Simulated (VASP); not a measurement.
VASP runs on CdSnF₆ (space group R-3) share one base input (LDA (Ceperley-Alder, Perdew-Zunger), plane waves, VASP's LDA PAW potentials (set 64)) and change the settings named in each case.

POSCAR:
```
CdSnF6
1
    2.6274800000     1.5169760000     4.9500630000
   -2.6274800000     1.5169760000     4.9500630000
    0.0000000000    -3.0339530000     4.9500630000
Cd Sn F
1 1 6
Direct
  0.5000000000   0.5000000000   0.5000000000
  0.0000000000   0.0000000000   0.0000000000
  0.7679400000   0.3798770000   0.0854600000
  0.2320600000   0.6201230000   0.9145400000
  0.0854600000   0.7679400000   0.3798770000
  0.9145400000   0.2320600000   0.6201230000
  0.3798770000   0.0854600000   0.7679400000
  0.6201230000   0.9145400000   0.2320600000
```

INCAR:
```
! general
SYSTEM  = CdSnF6
PREC    = Accurate
ENCUT   = 400
LREAL   = .False.   ! projection in real space or not
LASPH   = .True.

! electronic loop
EDIFF   = 1E-6   ! SCF stop (eV)
NELM    = 100
ALGO    = Normal   ! blocked Davidson
LMAXMIX = 4

! smearing
ISMEAR  = 0   ! Gaussian
SIGMA   = 0.01   ! width (eV)

! ions
ISIF    = 2   ! forces and stress, cell fixed

! output
LWAVE   = .False.
LCHARG  = .False.
```

### KPOINTS
```
Automatic mesh
0
Gamma
5 5 5
0 0 0
```

POTCAR, in this order: Cd Sn_d F (LDA.64 set). Program: vasp_std.

| change | E (eV/atom) | P (GPa) | gap on the mesh (eV) |
|---|---|---|---|
| base run | -4.8490 | -12.31 | 3.81 |
| GGA = PS, POTCAR Cd Sn_d F (PBE.64 set) | -4.5172 | -8.42 | 3.94 |
| GGA_COMPAT = .FALSE., LNONCOLLINEAR = .TRUE., LSORBIT = .TRUE., MAGMOM = 0.0 0.0 0.0 0.0 0.0 0.0 0.0 0.0 0.0 0.0 0.0 0.0 0.0 0.0 0.0 0.0 0.0 0.0 0.0 0.0 0.0 0.0 0.0 0.0, program vasp_ncl | … | … | … |
| KPOINTS 7×7×7 Γ-centred mesh | -4.8490 | -12.31 | 3.79 |

Question: Some entries are withheld; supply them.

Answer: 
- GGA_COMPAT = .FALSE., LNONCOLLINEAR = .TRUE., LSORBIT = .TRUE., MAGMOM = 0.0 0.0 0.0 0.0 0.0 0.0 0.0 0.0 0.0 0.0 0.0 0.0 0.0 0.0 0.0 0.0 0.0 0.0 0.0 0.0 0.0 0.0 0.0 0.0, program vasp_ncl, E (eV/atom): -4.8567
- GGA_COMPAT = .FALSE., LNONCOLLINEAR = .TRUE., LSORBIT = .TRUE., MAGMOM = 0.0 0.0 0.0 0.0 0.0 0.0 0.0 0.0 0.0 0.0 0.0 0.0 0.0 0.0 0.0 0.0 0.0 0.0 0.0 0.0 0.0 0.0 0.0 0.0, program vasp_ncl, P (GPa): -12.31
- GGA_COMPAT = .FALSE., LNONCOLLINEAR = .TRUE., LSORBIT = .TRUE., MAGMOM = 0.0 0.0 0.0 0.0 0.0 0.0 0.0 0.0 0.0 0.0 0.0 0.0 0.0 0.0 0.0 0.0 0.0 0.0 0.0 0.0 0.0 0.0 0.0 0.0, program vasp_ncl, gap on the mesh (eV): 3.80

Energies of different potentials or functionals have different zeros. At this cut-off the stress carries a Pulay error, which pulls relaxed volumes low.

The structure comes from a computed database's CdSnF6 entry; how it stands against other phases isn't given here. The cell was not relaxed at this level.
